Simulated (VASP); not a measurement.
# Cd3Ge (Pm-3m) in VASP: single point with r2SCAN

Aim: the single point of Cd3Ge with r2SCAN.

Everything below comes from runs of VASP 6.6.1. Logs are shortened: lines on timing, memory, paths and dates and some standing lists are left out, and cuts for length are marked.

### 1 The cell of the first run

The structure is cubic, space group Pm-3m (No. 221). The conventional cell has a = 4.488 Å, b = 4.488 Å, c = 4.488 Å, α = 90.00°, β = 90.00°, γ = 90.00°. Within 4.2 Å of Ge (site symmetry m-3m) lie 12 Cd at 3.17 Å. Cd (site symmetry 4/mmm) has 4 Ge at 3.17 Å and 8 Cd at 3.17 Å within 4.2 Å.

### 2 Single point, r2SCAN

POSCAR reads:

```
Cd3Ge
1.0
    4.4880570000      0.0000000000      0.0000000000
    0.0000000000      4.4880570000      0.0000000000
    0.0000000000      0.0000000000      4.4880570000
Ge Cd
1 3
Direct
    0.0000000000      0.0000000000      0.0000000000
    0.0000000000      0.5000000000      0.5000000000
    0.5000000000      0.0000000000      0.5000000000
    0.5000000000      0.5000000000      0.0000000000
```

INCAR.step1 reads:

```
  ALGO = Normal
  EDIFF = 1E-5
  ENCUT = 550
  GGA = PE
  GGA_COMPAT = False
  ISMEAR = -1
  LASPH = True
  LCHARG = False
  LREAL = False
  LWAVE = True
  NBANDS = 33
  NELM = 120
  PREC = Accurate
  SIGMA = 0.1
```

INCAR.step2 reads:

```
  ALGO = Normal
  EDIFF = 1E-6
  ENCUT = 550
  GGA_COMPAT = False
  ISIF = 2
  ISMEAR = -1
  ISTART = 1
  LASPH = True
  LCHARG = False
  LMIXTAU = True
  LREAL = False
  LWAVE = False
  METAGGA = R2SCAN
  NBANDS = 33
  NELM = 120
  PREC = Accurate
  SIGMA = 0.1
```

KPOINTS reads:

```
k-points
0
Gamma
  8 8 8
```

Potentials or basis: VASP PAW PBE potentials, release 64 (Ge_d, Cd).

On the command line:

```sh
> cat potpaw_PBE.64/Ge_d/POTCAR potpaw_PBE.64/Cd/POTCAR > POTCAR
> cp INCAR.step1 INCAR
> mpirun -np 1 vasp_std > vasp.out
> cp INCAR.step2 INCAR
> mpirun -np 1 vasp_std > vasp.out
```

OUTCAR:

```text
EDIFF = 1E-6
   ENCUT = 550
   ISIF = 2
   ISMEAR = -1
   ISTART = 1
   LASPH = True
   LREAL = False
   METAGGA = R2SCAN
   NELM = 120
   PREC = Accurate

 ion  position               nearest neighbor table
   1  0.000  0.000  0.000-   2 3.17   3 3.17   4 3.17   2 3.17   3 3.17   2 3.17   4 3.17   2 3.17
                             3 3.17   4 3.17   3 3.17   4 3.17
   2  0.000  0.500  0.500-   1 3.17   3 3.17   4 3.17   1 3.17   4 3.17   1 3.17   3 3.17   1 3.17
                             3 3.17   4 3.17   4 3.17   3 3.17
   3  0.500  0.000  0.500-   1 3.17   2 3.17   4 3.17   1 3.17   4 3.17   2 3.17   4 3.17   4 3.17
                             1 3.17   2 3.17   1 3.17   2 3.17
   4  0.500  0.500  0.000-   1 3.17   2 3.17   3 3.17   2 3.17   3 3.17   1 3.17   3 3.17   3 3.17
                             1 3.17   2 3.17   2 3.17   1 3.17

  LATTYP: Found a simple cubic cell.
 ALAT       =     4.4880570000

  Lattice vectors:

 A1 = (   4.4880570000,   0.0000000000,   0.0000000000)
 A2 = (   0.0000000000,   4.4880570000,   0.0000000000)
 A3 = (   0.0000000000,   0.0000000000,   4.4880570000)

Analysis of symmetry for initial positions (statically):
=====================================================================
 Subroutine PRICEL returns:
 Original cell was already a primitive cell.

 Routine SETGRP: Setting up the symmetry group for a
 simple cubic supercell.

 Subroutine GETGRP returns: Found 48 space group operations
 (whereof 48 operations were pure point group operations)
 out of a pool of 48 trial point group operations.

The static configuration has the point symmetry O_h .

Analysis of symmetry for dynamics (positions and initial velocities):
=====================================================================
 Subroutine PRICEL returns:
 Original cell was already a primitive cell.

 Routine SETGRP: Setting up the symmetry group for a
 simple cubic supercell.

 Subroutine GETGRP returns: Found 48 space group operations
 (whereof 48 operations were pure point group operations)
 out of a pool of 48 trial point group operations.

The dynamic configuration has the point symmetry O_h .

 Subroutine INISYM returns: Found 48 space group operations
 (whereof 48 operations are pure point group operations),
 and found     1 'primitive' translations

----------------------------------------------------------------------------------------

                                     Primitive cell

  volume of cell :      90.4014

  direct lattice vectors                    reciprocal lattice vectors
     4.488057000  0.000000000  0.000000000     0.222813569  0.000000000  0.000000000
     0.000000000  4.488057000  0.000000000     0.000000000  0.222813569  0.000000000
     0.000000000  0.000000000  4.488057000     0.000000000  0.000000000  0.222813569

  length of vectors
     4.488057000  4.488057000  4.488057000     0.222813569  0.222813569  0.222813569

  position of ions in fractional coordinates (direct lattice)
     0.000000000  0.000000000  0.000000000
     0.000000000  0.500000000  0.500000000
     0.500000000  0.000000000  0.500000000
     0.500000000  0.500000000  0.000000000

  ion indices of the primitive-cell ions
   primitive index   ion index
                 1           1
                 2           2
                 3           3
                 4           4

----------------------------------------------------------------------------------------

 KPOINTS: k-points

Automatic generation of k-mesh.
 Grid dimensions read from file:
 generate k-points for:    8    8    8

 Generating k-lattice:

  Cartesian coordinates                     Fractional coordinates (reciprocal lattice)
     0.027851696  0.000000000  0.000000000     0.125000000  0.000000000  0.000000000
     0.000000000  0.027851696  0.000000000     0.000000000  0.125000000  0.000000000
     0.000000000  0.000000000  0.027851696     0.000000000  0.000000000  0.125000000

  Length of vectors
     0.027851696  0.027851696  0.027851696

  Shift w.r.t. Gamma in fractional coordinates (k-lattice)
     0.000000000  0.000000000  0.000000000

 Subroutine IBZKPT returns following result:
 ===========================================

 Found     35 irreducible k-points:

 Following reciprocal coordinates:
            Coordinates               Weight
  0.000000  0.000000  0.000000      1.000000
  0.125000  0.000000  0.000000      6.000000
  0.250000  0.000000  0.000000      6.000000
  0.375000  0.000000  0.000000      6.000000
  0.500000  0.000000  0.000000      3.000000
  0.125000  0.125000  0.000000     12.000000
[... 16 lines left out ...]
  0.375000  0.375000  0.125000     24.000000
  0.500000  0.375000  0.125000     24.000000
 [... further k-points ...]
   k-points           NKPTS =     35   k-points in BZ     NKDIM =     35   number of bands    NBANDS=     33
   number of dos      NEDOS =    301   number of ions     NIONS =      4
   total plane-waves  NPLWV =  46656
   dimension x,y,z NGX =    36 NGY =   36 NGZ =   36
   dimension x,y,z NGXF=    72 NGYF=   72 NGZF=   72
   ions per type =               1   3
   NGX,Y,Z   is equivalent  to a cutoff of  13.34, 13.34, 13.34 a.u.
   NGXF,Y,Z  is equivalent  to a cutoff of  26.67, 26.67, 26.67 a.u.
 SYSTEM =  unknown system
   PREC   = accura    normal or accurate (medium, high low for compatibility)
   ISTART =      1    job   : 0-new  1-cont  2-samecut
   ICHARG =      0    charge: 1-file 2-atom 10-const
   ISPIN  =      1    spin polarized calculation?
   LNONCOLLINEAR =      F non collinear calculations
   LSORBIT =      F    spin-orbit coupling
   LASPH  =      T    aspherical Exc in radial PAW
   ENCUT  =  550.0 eV  40.42 Ry    6.36 a.u.   8.58  8.58  8.58*2*pi/ulx,y,z
   NELM   =    120;   NELMIN=  2; NELMDL=  0     # of ELM steps
   EDIFF  = 0.1E-05   stopping-criterion for ELM
   LREAL  =      F    real-space projection
   EDIFFG = 0.1E-04   stopping-criterion for IOM
   NSW    =      0    number of steps for IOM
   IBRION =     -1    ionic relax: 0-MD 1-quasi-New 2-CG
   NFREE  =      0    steps in history (QN), initial steepest desc. (CG)
   ISIF   =      2    stress and relaxation
   ISYM   =      2    0-nonsym 1-usesym 2-fastsym
   POTIM  = 0.5000    time-step for ionic-motion
   TEBEG  =    0.0;   TEEND  =   0.0 temperature during run
   PSTRESS=    0.0 pullay stress
   NELECT =      50.0000    total number of electrons
   NUPDOWN=      -1.0000    fix difference up-down
   EMIN   =  10.00;   EMAX   =-10.00  energy-range for DOS
   EFERMI =   0.00;   METHOD = LEGACY
   ISMEAR =    -1;   SIGMA  =   0.10  broadening in eV -4-tet -1-fermi 0-gaus
   EFERMI_NEDOS =   21; number of points for ismear=-14 and -15
   IALGO  =     38    algorithm
   IMIX   =      4    mixing-type and parameters
     AMIX     =   0.40;   BMIX     =  1.00
     AMIX_MAG =   1.60;   BMIX_MAG =  1.00
  volume/ion in A,a.u.               =      22.60       152.51
  Fermi-wavevector in a.u.,A,eV,Ry     =   1.343816  2.539444 24.569964  1.805841
  Thomas-Fermi vector in A             =   2.471860
   LORBIT       =      0    0 simple, 1 ext, 2 COOP (PROOUT), +10 PAW based schemes
   METAGGA = R2SCAN    functional components
   LHFCALC =     F    Hartree Fock is set to
   AEXX    =    0.0000 exact exchange contribution
   IVDW    =     0    specifies the selected vdW correction
   LEPSILON=     F    determine dielectric tensor
   LRPA    =     F    only Hartree local field effects (RPA)
 non-spin polarized calculation
  energy-cutoff  :      550.00
  volume of cell :       90.40
 maximum number of plane-waves:      2680
 NGX is ok and might be reduce to    36
   NGX = 17   NGY = 17   NGZ = 17

 number of electron      50.0000022 magnetization

 Free energy of the ion-electron system (eV)
  ---------------------------------------------------
  ext. energy  EPLUGINS =         0.00000000
  ---------------------------------------------------
  free energy    TOTEN  =       -73.48222675 eV

  energy without entropy =      -73.43496144  energy(sigma->0) =      -73.45859409

 E-fermi :   3.1505     XC(G=0): -11.4929

 val. band max:        3.1107207407   @ k =   0.3750   0.3750   0.2500
 cond. band min:       3.1732549070   @ k =   0.5000   0.1250   0.1250
 fundamental gap:      0.0625341663
 Fermi energy:         3.1505230381

 k-point     1 :       0.0000    0.0000    0.0000
  band No.  band energies     occupation
      1     -22.1588      2.00000
      2     -22.1588      2.00000
      3     -22.1588      2.00000
      4     -22.1582      2.00000
      5     -22.1582      2.00000
      6      -7.4701      2.00000
[... 25 lines left out ...]
     32      10.3930      0.00000
     33      10.3930      0.00000

 k-point     2 :       0.1250    0.0000    0.0000
  band No.  band energies     occupation
      1     -22.1588      2.00000
      2     -22.1588      2.00000
      3     -22.1588      2.00000
      4     -22.1581      2.00000
      5     -22.1579      2.00000
      6      -7.3814      2.00000
[... 25 lines left out ...]
     32       9.9693      0.00000
     33       9.9693      0.00000

 k-point     3 :       0.2500    0.0000    0.0000
  band No.  band energies     occupation
      1     -22.1588      2.00000
      2     -22.1588      2.00000
      3     -22.1587      2.00000
      4     -22.1580      2.00000
      5     -22.1573      2.00000
      6      -7.1450      2.00000
[... 25 lines left out ...]
     32       9.9201      0.00000
     33       9.9201      0.00000

 k-point     4 :       0.3750    0.0000    0.0000
  band No.  band energies     occupation
      1     -22.1588      2.00000
      2     -22.1588      2.00000
      3     -22.1587      2.00000
      4     -22.1579      2.00000
      5     -22.1566      2.00000
      6      -6.8484      2.00000
[... 673 lines left out ...]
     32       9.7465      0.00000
     33      10.8875      0.00000

 k-point    23 :       0.3750    0.3750    0.1250
  band No.  band energies     occupation
      1     -22.1594      2.00000
      2     -22.1589      2.00000
      3     -22.1589      2.00000
      4     -22.1570      2.00000
      5     -22.1558      2.00000
      6      -6.8661      2.00000
[... 25 lines left out ...]
     32      10.1014      0.00000
     33      11.5673      0.00000

 k-point    24 :       0.5000    0.3750    0.1250
  band No.  band energies     occupation
      1     -22.1595      2.00000
      2     -22.1589      2.00000
      3     -22.1589      2.00000
      4     -22.1570      2.00000
      5     -22.1556      2.00000
      6      -6.8790      2.00000
[... 25 lines left out ...]
     32      10.5415      0.00000
     33      11.3940      0.00000

 [... further k-points ...]

------------------------ aborting loop because EDIFF is reached ----------------------------------------

  FORCE on cell =-STRESS in cart. coord.  units (eV):
  Direction    XX          YY          ZZ          XY          YZ          ZX
  --------------------------------------------------------------------------------------
  -------------------------------------------------------------------------------------
  Total       -1.6703630     -1.6703630     -1.6703630     -0.0000000     -0.0000000      0.0000000
  in kB      -29.6037247    -29.6037247    -29.6037247     -0.0000000     -0.0000000      0.0000000
  external PRESSURE =     -29.6037247 kB  Pullay stress =       0.0000000 kB

 VOLUME and BASIS-vectors are now :
 -----------------------------------------------------------------------------
  energy-cutoff  :      550.00
  volume of cell :       90.40
      direct lattice vectors                 reciprocal lattice vectors
     4.488057000  0.000000000  0.000000000     0.222813569  0.000000000  0.000000000
     0.000000000  4.488057000  0.000000000     0.000000000  0.222813569  0.000000000
     0.000000000  0.000000000  4.488057000     0.000000000  0.000000000  0.222813569

 POSITION                                       TOTAL-FORCE (eV/Angst)
 -----------------------------------------------------------------------------------
      0.00000      0.00000      0.00000         0.000000      0.000000      0.000000
      0.00000      2.24403      2.24403         0.000000      0.000000      0.000000
      2.24403      0.00000      2.24403         0.000000      0.000000      0.000000
      2.24403      2.24403      0.00000         0.000000      0.000000      0.000000
 -----------------------------------------------------------------------------------
    total drift:                                0.000000      0.000000      0.000000

  FREE ENERGIE OF THE ION-ELECTRON SYSTEM (eV)
  ---------------------------------------------------
  free  energy   TOTEN  =       -73.4822267495 eV

  energy  without entropy=      -73.4349614380  energy(sigma->0) =      -73.45859409
```

It took 5.2 min on 1 thread of Intel Xeon 8481C, shared host; peak memory 0.28 GiB.

Results:

```yaml
Free_energy: -73.4822 eV
Pressure: -3.0 GPa
Band_gap_on_the_k_mesh: zero (bands 25 and 26 overlap by 2.70 eV)
```

Caveat: the PAW data sets were made with another functional, which shifts forces and pressure a little.

The gap in the log of VASP goes by the Fermi energy; the results here count the filled bands.